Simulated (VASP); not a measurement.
Mn (relaxed from the diamond structure, space group Fd-3m): computed properties

Computed with PBEsol GGA, VASP's PBE PAW potentials (set 64) (plane waves; VASP).

| Property | Value |
|---|---|
| space group | Fd-3m (227) |
| cell | a = b = c = 4.8777 Å, α = β = γ = 90.00° |
| volume per atom | 14.51 Å^3/atom |
| band gap (over mesh and band path) | none (metal, semimetal or under 0.01 eV) |
| density | 6.29 g/cm³ |

```
Mn
1.0
    0.00000     2.43887     2.43887
    2.43887     0.00000     2.43887
    2.43887     2.43887     0.00000
Mn
2
Cartesian
  3.65831   3.65831   3.65831
  2.43887   2.43887   2.43887
```

The structure was generated: Mn was put into the diamond type (Fd-3m), a hypothetical structure for this metal. No magnetic moments were set, so a magnetic state with a different volume may lie lower. It was relaxed first, which changed the volume by -17 %. Symmetry was kept, so distortions that lower it aren't found.
